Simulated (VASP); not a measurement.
These are PBE GGA, VASP's PBE PAW potentials (set 64) (plane waves; VASP) values and carry that method's errors.

The input files of a VASP run:

### KPOINTS
```
Automatic mesh
0
Gamma
1 1 1
0 0 0
```

### INCAR
```
# general
SYSTEM  = C31Si32
PREC    = Normal
ENCUT   = 400
LREAL   = Auto
LASPH   = .TRUE.
ISYM    = 0
NELECT  = 250.0

# electronic loop
EDIFF   = 1E-5
NELM    = 100
NELMIN  = 4
ALGO    = Fast

# smearing
ISMEAR  = 0
SIGMA   = 0.05

# functional
GGA     = PE

# spin
ISPIN   = 2
MAGMOM  = 63*0.0317
NUPDOWN = 2

# ions
IBRION  = 2
NSW     = 60
ISIF    = 2
EDIFFG  = -0.03

# output
LWAVE   = .TRUE.
LCHARG  = .FALSE.
LORBIT  = 10
```

### POSCAR
```
C31Si32
1.0
  8.7583314357   0.0000000000   0.0000000000
  0.0000000000   8.7583314357   0.0000000000
  0.0000000000   0.0000000000   8.7583314357
Si C
32 31
Direct
  0.5000000000   0.0000000000   0.0000000000
  0.7500000000   0.2500000000   0.0000000000
  0.7500000000   0.0000000000   0.2500000000
  0.0000000000   0.0000000000   0.0000000000
  0.2500000000   0.2500000000   0.0000000000
  0.5000000000   0.5000000000   0.0000000000
  0.7500000000   0.7500000000   0.0000000000
  0.2500000000   0.0000000000   0.2500000000
  0.5023210000   0.2556390000   0.2515680000
  0.7444760000   0.4958670000   0.2516670000
  0.5000000000   0.0000000000   0.5000000000
  0.7556730000   0.2454140000   0.5034030000
  0.7500000000   0.0000000000   0.7500000000
  0.0000000000   0.5000000000   0.0000000000
  0.2500000000   0.7500000000   0.0000000000
  0.0000000000   0.2500000000   0.2500000000
  0.2500000000   0.5000000000   0.2500000000
  0.5000000000   0.7500000000   0.2500000000
  0.0000000000   0.0000000000   0.5000000000
  0.2500000000   0.2500000000   0.5000000000
  0.5040660000   0.4943880000   0.4956950000
  0.7500000000   0.7500000000   0.5000000000
  0.2500000000   0.0000000000   0.7500000000
  0.5000000000   0.2500000000   0.7500000000
  0.7500000000   0.5000000000   0.7500000000
  0.0000000000   0.7500000000   0.2500000000
  0.0000000000   0.5000000000   0.5000000000
  0.2500000000   0.7500000000   0.5000000000
  0.0000000000   0.2500000000   0.7500000000
  0.2500000000   0.5000000000   0.7500000000
  0.5000000000   0.7500000000   0.7500000000
  0.0000000000   0.7500000000   0.7500000000
  0.6205560000   0.1262700000   0.1226650000
  0.8799640000   0.3789240000   0.1284400000
  0.8802160000   0.1281620000   0.3760380000
  0.1250000000   0.1250000000   0.1250000000
  0.3781330000   0.3755590000   0.1210810000
  0.6274840000   0.6194480000   0.1251510000
  0.8750000000   0.8750000000   0.1250000000
  0.3789040000   0.1262100000   0.3744880000
  0.8693200000   0.6200950000   0.3757830000
  0.6277110000   0.1307020000   0.6195450000
  0.8701240000   0.3725020000   0.6202490000
  0.8750000000   0.1250000000   0.8750000000
  0.1250000000   0.6250000000   0.1250000000
  0.3750000000   0.8750000000   0.1250000000
  0.1250000000   0.3750000000   0.3750000000
  0.3745340000   0.6255020000   0.3758780000
  0.6250000000   0.8750000000   0.3750000000
  0.1250000000   0.1250000000   0.6250000000
  0.3695250000   0.3705440000   0.6220800000
  0.6226020000   0.6254570000   0.6205750000
  0.8750000000   0.8750000000   0.6250000000
  0.3750000000   0.1250000000   0.8750000000
  0.6250000000   0.3750000000   0.8750000000
  0.8750000000   0.6250000000   0.8750000000
  0.1250000000   0.8750000000   0.3750000000
  0.1250000000   0.6250000000   0.6250000000
  0.3750000000   0.8750000000   0.6250000000
  0.1250000000   0.3750000000   0.8750000000
  0.3750000000   0.6250000000   0.8750000000
  0.6250000000   0.8750000000   0.8750000000
  0.1250000000   0.8750000000   0.8750000000
```

POTCAR, in this order: Si C (PBE.64 set). Program: vasp_gam.

Output

File OSZICAR:
```
...
RMM:   4    -0.482592885537E+03   -0.17227E-03   -0.61918E-03   653   0.176E-01    0.885E-02
RMM:   5    -0.482592934501E+03   -0.48964E-04   -0.12222E-03   655   0.810E-02    0.360E-02
RMM:   6    -0.482592960241E+03   -0.25740E-04   -0.26890E-04   663   0.373E-02    0.205E-02
RMM:   7    -0.482592963119E+03   -0.28780E-05   -0.59070E-05   552   0.174E-02
   3 F= -.48259296E+03 E0= -.48256652E+03  d E =-.760873E+00  mag=     2.0000
       N       E                     dE             d eps       ncg     rms          rms(c)
DAV:   1    -0.482760258299E+03   -0.16730E+00   -0.10116E+01   660   0.826E+00    0.944E-01
RMM:   2    -0.482776123012E+03   -0.15865E-01   -0.28726E-01   632   0.134E+00    0.461E-01
RMM:   3    -0.482775060787E+03    0.10622E-02   -0.49106E-02   635   0.537E-01    0.226E-01
RMM:   4    -0.482775588248E+03   -0.52746E-03   -0.10478E-02   642   0.230E-01    0.106E-01
RMM:   5    -0.482775759337E+03   -0.17109E-03   -0.18589E-03   667   0.103E-01    0.578E-02
RMM:   6    -0.482775799234E+03   -0.39897E-04   -0.43030E-04   664   0.473E-02    0.255E-02
RMM:   7    -0.482775804868E+03   -0.56338E-05   -0.77463E-05   592   0.214E-02
   4 F= -.48277580E+03 E0= -.48275450E+03  d E =-.182842E+00  mag=     2.0000
       N       E                     dE             d eps       ncg     rms          rms(c)
DAV:   1    -0.482782467289E+03   -0.66681E-02   -0.60708E-01   720   0.203E+00    0.230E-01
RMM:   2    -0.482783406776E+03   -0.93949E-03   -0.17207E-02   632   0.327E-01    0.114E-01
RMM:   3    -0.482783363150E+03    0.43626E-04   -0.30343E-03   638   0.132E-01    0.590E-02
RMM:   4    -0.482783397919E+03   -0.34769E-04   -0.63756E-04   645   0.567E-02    0.281E-02
RMM:   5    -0.482783410058E+03   -0.12139E-04   -0.11886E-04   654   0.255E-02    0.141E-02
RMM:   6    -0.482783412790E+03   -0.27314E-05   -0.24301E-05   408   0.118E-02
   5 F= -.48278341E+03 E0= -.48276267E+03  d E =-.190450E+00  mag=     2.0000
       N       E                     dE             d eps       ncg     rms          rms(c)
DAV:   1    -0.482831493127E+03   -0.48083E-01   -0.70193E+00   656   0.692E+00    0.782E-01
RMM:   2    -0.482837310671E+03   -0.58175E-02   -0.16908E-01   632   0.101E+00    0.357E-01
RMM:   3    -0.482836770535E+03    0.54014E-03   -0.31664E-02   634   0.414E-01    0.185E-01
RMM:   4    -0.482837063798E+03   -0.29326E-03   -0.61306E-03   650   0.174E-01    0.878E-02
RMM:   5    -0.482837147592E+03   -0.83794E-04   -0.94578E-04   645   0.776E-02    0.380E-02
RMM:   6    -0.482837168822E+03   -0.21230E-04   -0.26493E-04   673   0.364E-02    0.197E-02
RMM:   7    -0.482837171365E+03   -0.25422E-05   -0.46018E-05   486   0.165E-02
   6 F= -.48283717E+03 E0= -.48281606E+03  d E =-.537586E-01  mag=     2.0000
       N       E                     dE             d eps       ncg     rms          rms(c)
DAV:   1    -0.482837664434E+03   -0.49561E-03   -0.58216E-02   720   0.631E-01    0.714E-02
RMM:   2    -0.482837705602E+03   -0.41168E-04   -0.13903E-03   632   0.911E-02    0.322E-02
RMM:   3    -0.482837699417E+03    0.61855E-05   -0.25162E-04   634   0.369E-02    0.175E-02
RMM:   4    -0.482837700842E+03   -0.14252E-05   -0.48829E-05   500   0.153E-02
   7 F= -.48283770E+03 E0= -.48281662E+03  d E =-.542881E-01  mag=     2.0000
       N       E                     dE             d eps       ncg     rms          rms(c)
DAV:   1    -0.482850403822E+03   -0.12704E-01   -0.20533E+00   656   0.380E+00    0.417E-01
RMM:   2    -0.482852924234E+03   -0.25204E-02   -0.41843E-02   632   0.511E-01    0.194E-01
RMM:   3    -0.482852518556E+03    0.40568E-03   -0.82150E-03   634   0.211E-01    0.949E-02
RMM:   4    -0.482852519346E+03   -0.79018E-06   -0.19444E-03   638   0.965E-02    0.411E-02
RMM:   5    -0.482852573983E+03   -0.54637E-04   -0.33641E-04   669   0.424E-02    0.251E-02
RMM:   6    -0.482852576437E+03   -0.24546E-05   -0.56881E-05   537   0.182E-02
   8 F= -.48285258E+03 E0= -.48283124E+03  d E =-.148756E-01  mag=     2.0000
       N       E                     dE             d eps       ncg     rms          rms(c)
DAV:   1    -0.482852709564E+03   -0.13558E-03   -0.25619E-02   736   0.424E-01    0.479E-02
RMM:   2    -0.482852749456E+03   -0.39892E-04   -0.55569E-04   632   0.588E-02    0.230E-02
RMM:   3    -0.482852746243E+03    0.32126E-05   -0.11700E-04   634   0.249E-02    0.118E-02
RMM:   4    -0.482852746475E+03   -0.23205E-06   -0.27978E-05   406   0.116E-02
   9 F= -.48285275E+03 E0= -.48283145E+03  d E =-.150456E-01  mag=     2.0000
       N       E                     dE             d eps       ncg     rms          rms(c)
DAV:   1    -0.482856034494E+03   -0.32883E-02   -0.58509E-01   656   0.201E+00    0.247E-01
RMM:   2    -0.482858144815E+03   -0.21103E-02   -0.18735E-02   632   0.345E-01    0.124E-01
RMM:   3    -0.482858066121E+03    0.78694E-04   -0.30059E-03   634   0.135E-01    0.665E-02
RMM:   4    -0.482858037552E+03    0.28569E-04   -0.82085E-04   636   0.622E-02    0.276E-02
RMM:   5    -0.482858055865E+03   -0.18313E-04   -0.13103E-04   663   0.273E-02    0.168E-02
RMM:   6    -0.482858058714E+03   -0.28488E-05   -0.26258E-05   416   0.120E-02
  10 F= -.48285806E+03 E0= -.48283830E+03  d E =-.531224E-02  mag=     2.0000
       N       E                     dE             d eps       ncg     rms          rms(c)
DAV:   1    -0.482858076744E+03   -0.20878E-04   -0.19816E-03   744   0.117E-01    0.145E-02
RMM:   2    -0.482858083490E+03   -0.67466E-05   -0.65245E-05   606   0.207E-02    0.747E-03
RMM:   3    -0.482858083759E+03   -0.26907E-06   -0.10849E-05   375   0.807E-03    0.406E-03
RMM:   4    -0.482858083836E+03   -0.76343E-07   -0.23173E-06   358   0.340E-03
  11 F= -.48285808E+03 E0= -.48283838E+03  d E =-.533736E-02  mag=     2.0000
       N       E                     dE             d eps       ncg     rms          rms(c)
DAV:   1    -0.482859025969E+03   -0.94221E-03   -0.14152E-01   656   0.100E+00    0.120E-01
RMM:   2    -0.482859289807E+03   -0.26384E-03   -0.37019E-03   632   0.155E-01    0.602E-02
RMM:   3    -0.482859257568E+03    0.32240E-04   -0.63398E-04   634   0.609E-02    0.282E-02
RMM:   4    -0.482859259358E+03   -0.17906E-05   -0.15327E-04   639   0.275E-02    0.121E-02
RMM:   5    -0.482859261622E+03   -0.22643E-05   -0.23771E-05   404   0.119E-02
  12 F= -.48285926E+03 E0= -.48283966E+03  d E =-.117779E-02  mag=     2.0000
       N       E                     dE             d eps       ncg     rms          rms(c)
DAV:   1    -0.482859264814E+03   -0.54556E-05   -0.39561E-04   736   0.531E-02    0.631E-03
RMM:   2    -0.482859265068E+03   -0.25455E-06   -0.86565E-06   368   0.755E-03    0.310E-03
RMM:   3    -0.482859264858E+03    0.21015E-06   -0.12210E-06   353   0.264E-03    0.154E-03
RMM:   4    -0.482859264814E+03    0.43867E-07   -0.93552E-09   101   0.119E-03
  13 F= -.48285926E+03 E0= -.48283966E+03  d E =-.118098E-02  mag=     2.0000
       N       E                     dE             d eps       ncg     rms          rms(c)
DAV:   1    -0.482859682471E+03   -0.41761E-03   -0.49574E-02   656   0.593E-01    0.640E-02
RMM:   2    -0.482859724602E+03   -0.42131E-04   -0.97689E-04   632   0.783E-02    0.309E-02
RMM:   3    -0.482859716646E+03    0.79561E-05   -0.17840E-04   639   0.311E-02    0.150E-02
RMM:   4    -0.482859717400E+03   -0.75381E-06   -0.39877E-05   449   0.137E-02
  14 F= -.48285972E+03 E0= -.48284006E+03  d E =-.452585E-03  mag=     2.0000
       N       E                     dE             d eps       ncg     rms          rms(c)
DAV:   1    -0.482859736617E+03   -0.19971E-04   -0.33549E-03   720   0.154E-01    0.178E-02
RMM:   2    -0.482859740322E+03   -0.37057E-05   -0.71513E-05   623   0.212E-02    0.940E-03
RMM:   3    -0.482859739998E+03    0.32438E-06   -0.13593E-05   379   0.854E-03    0.502E-03
RMM:   4    -0.482859740075E+03   -0.77340E-07   -0.29035E-06   364   0.369E-03
  15 F= -.48285974E+03 E0= -.48284007E+03  d E =-.475261E-03  mag=     2.0000
```

**OUTCAR**
```
------------------------ aborting loop because EDIFF is reached ----------------------------------------
  FORCE on cell =-STRESS in cart. coord.  units (eV):
  Direction    XX          YY          ZZ          XY          YZ          ZX
  --------------------------------------------------------------------------------------
  Total      -28.1801225    -26.7790393    -26.6395988      0.7106525     -0.0813161     -0.0507116
  in kB      -67.2031037    -63.8618429    -63.5293095      1.6947425     -0.1939203     -0.1209354
  external PRESSURE =     -64.8647520 kB  Pullay stress =       0.0000000 kB
  volume of cell :      671.84
      direct lattice vectors                 reciprocal lattice vectors
     8.758331436  0.000000000  0.000000000     0.114176999  0.000000000  0.000000000
     0.000000000  8.758331436  0.000000000     0.000000000  0.114176999  0.000000000
     0.000000000  0.000000000  8.758331436     0.000000000  0.000000000  0.114176999
  FREE ENERGIE OF THE ION-ELECTRON SYSTEM (eV)
  ---------------------------------------------------
  free  energy   TOTEN  =      -482.8597400754 eV

  energy  without entropy=     -482.8203969753  energy(sigma->0) =     -482.84006853

 total charge

# of ion       s       p       d       tot
------------------------------------------
    1        0.696   0.947   0.000   1.642
    2        0.695   0.954   0.000   1.650
    3        0.695   0.954   0.000   1.650
    4        0.694   0.955   0.000   1.649
    5        0.696   0.948   0.000   1.644
    6        0.695   0.954   0.000   1.649
    7        0.696   0.947   0.000   1.643
    8        0.696   0.947   0.000   1.643
    9        0.729   0.900   0.000   1.629
   10        0.729   0.900   0.000   1.629
   11        0.695   0.954   0.000   1.650
   12        0.730   0.900   0.000   1.630
   13        0.696   0.947   0.000   1.643
   14        0.696   0.947   0.000   1.643
   15        0.694   0.955   0.000   1.649
   16        0.695   0.955   0.000   1.651
   17        0.695   0.956   0.000   1.651
   18        0.695   0.954   0.000   1.650
   19        0.696   0.948   0.000   1.644
   20        0.695   0.955   0.000   1.651
   21        0.729   0.900   0.000   1.629
   22        0.695   0.954   0.000   1.649
   23        0.694   0.955   0.000   1.649
   24        0.695   0.955   0.000   1.650
   25        0.695   0.955   0.000   1.650
   26        0.696   0.947   0.000   1.643
   27        0.695   0.956   0.000   1.651
   28        0.696   0.948   0.000   1.644
   29        0.696   0.948   0.000   1.644
   30        0.696   0.948   0.000   1.644
   31        0.696   0.947   0.000   1.643
   32        0.694   0.955   0.000   1.649
   33        0.843   1.676   0.000   2.519
   34        0.838   1.692   0.000   2.530
   35        0.838   1.694   0.000   2.532
   36        0.838   1.695   0.000   2.533
   37        0.838   1.693   0.000   2.531
   38        0.843   1.676   0.000   2.519
   39        0.833   1.710   0.000   2.543
   40        0.838   1.691   0.000   2.530
   41        0.838   1.691   0.000   2.530
   42        0.843   1.676   0.000   2.519
   43        0.838   1.692   0.000   2.530
   44        0.833   1.710   0.000   2.543
   45        0.838   1.695   0.000   2.533
   46        0.833   1.710   0.000   2.543
   47        0.833   1.710   0.000   2.543
   48        0.838   1.694   0.000   2.532
   49        0.833   1.709   0.000   2.542
   50        0.838   1.695   0.000   2.533
   51        0.838   1.692   0.000   2.530
   52        0.843   1.676   0.000   2.519
   53        0.833   1.710   0.000   2.542
   54        0.833   1.710   0.000   2.543
   55        0.833   1.709   0.000   2.542
   56        0.833   1.710   0.000   2.543
   57        0.843   1.688   0.000   2.531
   58        0.838   1.695   0.000   2.533
   59        0.833   1.710   0.000   2.543
   60        0.843   1.688   0.000   2.531
   61        0.833   1.710   0.000   2.543
   62        0.844   1.687   0.000   2.531
   63        0.835   1.707   0.000   2.542
--------------------------------------------------
tot         48.342  82.847   0.000 131.189

 magnetization (x)

# of ion       s       p       d       tot
------------------------------------------
    1       -0.000   0.005   0.000   0.004
    2       -0.000   0.006   0.000   0.006
    3       -0.000   0.006   0.000   0.005
    4       -0.001   0.004   0.000   0.004
    5       -0.000   0.004   0.000   0.004
    6       -0.000   0.006   0.000   0.006
    7       -0.000   0.005   0.000   0.005
    8       -0.000   0.004   0.000   0.004
    9        0.000   0.006   0.000   0.006
   10        0.000   0.005   0.000   0.006
   11       -0.000   0.006   0.000   0.005
   12        0.000   0.007   0.000   0.007
   13       -0.000   0.005   0.000   0.004
   14       -0.000   0.004   0.000   0.004
   15       -0.001   0.004   0.000   0.004
   16       -0.000   0.006   0.000   0.005
   17       -0.000   0.005   0.000   0.005
   18       -0.000   0.006   0.000   0.005
...
```
(Selected blocks of OUTCAR.)

**CONTCAR**
```
C31Si32
   1.00000000000000
     8.7583314357000006    0.0000000000000000    0.0000000000000000
     0.0000000000000000    8.7583314357000006    0.0000000000000000
     0.0000000000000000    0.0000000000000000    8.7583314357000006
  Si              C
    32    31
Direct
     0.4979602071605808    0.9984914767727042    0.9983539458574344
     0.7508552165290319    0.2503687160712549    0.9978608956359610
     0.7508516798174828    0.9979944181208774    0.2504770929811725
     0.9998186750924594    0.9989305952475360    0.9990112551459513
     0.2498380393432843    0.2490407769588704    0.9985907429395072
     0.4992126858904485    0.4994313010691727    0.9976964498437130
     0.7521854625642351    0.7513104352520973    0.9983095968821097
     0.2498514212014219    0.9986851462248272    0.2489988493402216
     0.4913666153197633    0.2420779257132422    0.2416126743207048
     0.7585496847685725    0.5078090818891176    0.2416366534639943
     0.4994220325951854    0.9980224944417621    0.4992093724138591
     0.7595590241368605    0.2411373647400320    0.5084698982527776
     0.7523838586685703    0.9981655796639095    0.7514875018384856
     0.0002753994085077    0.5006887742781239    0.9986195649228070
     0.2502567729289538    0.7508625736947130    0.9988929921963248
     0.0012119463291027    0.2502449602128172    0.2503447207197670
     0.2490072271011049    0.4996003828343181    0.2502113561413142
     0.4992464724013238    0.7518537830638153    0.2504041439411766
     0.0005253583073497    0.9984276074730052    0.5006698184265055
     0.2490730943762817    0.2502242571531452    0.4994429745778958
     0.4911148276288734    0.5080298607296757    0.5077949849232928
     0.7507311607841450    0.7516686535752785    0.4992504379957532
     0.2505067618798508    0.9989623595290180    0.7507740719936009
     0.4993996821436879    0.2504672871639751    0.7517850143891753
     0.7508184366175066    0.4992692357570488    0.7517757534151598
     0.0001889625526898    0.7509993873334061    0.2489904659616114
     0.0011336483806832    0.4993709474730959    0.4993795293273368
     0.2497716555437982    0.7510692155076416    0.5005080913763242
     0.0005403825770277    0.2488352316081976    0.7512732784411560
     0.2496913981811035    0.5006921015853435    0.7510533482606961
     0.4978036863785542    0.7513709231213684    0.7512578539488152
     0.9997892950865381    0.7506180007529840    0.7507431304568090
     0.6264064657152001    0.1254224300931082    0.1250864756178770
     0.8748628845062176    0.3735891833665105    0.1253226129186713
     0.8751965061864765    0.1252477757166526    0.3735795378833298
     0.1251173222992930    0.1246764491031283    0.1244610903292052
     0.3751845252602812    0.3762600616841936    0.1251362652718492
     0.6236621695733777    0.6245445260202197    0.1249166797676666
     0.8751244514568229    0.8749537674656578    0.1246841158742775
     0.3753825778858708    0.1256300349308146    0.3758816885160570
     0.8747304074124741    0.6240682855829535    0.3759040218519473
     0.6238906555980077    0.1250133489767562    0.6245387835585222
     0.8752218117452032    0.3760457557568067    0.6243263358107257
     0.8752843459169252    0.1247415779729486    0.8748804411874053
     0.1250284809637764    0.6252131448094916    0.1243822473316197
     0.3748755689150504    0.8748044126506798    0.1245743177865827
     0.1251815045732498    0.3749438337890394    0.3745782499760998
     0.3752123860873071    0.6243908523313705    0.3734187942700859
     0.6250946188925528    0.8749311177455585    0.3745249324678840
     0.1252909124260420    0.1245706598743949    0.6249151633433052
     0.3752368875495682    0.3736572272619649    0.6241170495356957
     0.6262489330305583    0.6244957937762334    0.6242992578313907
     0.8752566044811155    0.8745646446981544    0.6246701597093890
     0.3749912742049324    0.1249547019694851    0.8745270644957395
     0.6251293074468003    0.3749403572160347    0.8745717481764805
     0.8751752360647023    0.6248707767611580    0.8745343647664640
     0.1250682313368325    0.8747640596270504    0.3745938810736478
     0.1249818079408609    0.6250412333377866    0.6247835504689819
     0.3749499537001995    0.8750562477796255    0.6245274523523765
     0.1250978353441076    0.3748815241608800    0.8748004085711369
     0.3747197683654832    0.6250152261653439    0.8746351987983546
     0.6250088199576267    0.8747694063015189    0.8746944849942292
     0.1250559734681042    0.8749037280620952    0.8745531651315785
```

At this cut-off the stress carries a Pulay error, which pulls relaxed volumes low. The cell is charged, with a uniform compensating background, so the printed pressure also depends on the zero chosen for the potential and is no measure of real strain. The supercell is sampled at Γ alone, which is coarse: total energies, pressure and levels can be off, energies of defects by several tenths of an eV.

The cell is a supercell with a defect, built from SiC (zinc blende): vac_C, charge +2. NUPDOWN = 2 holds it in a triplet, an excited state: the ground state of this vacancy at charge +2 is a closed-shell singlet. The energy and geometry here are those of the triplet.
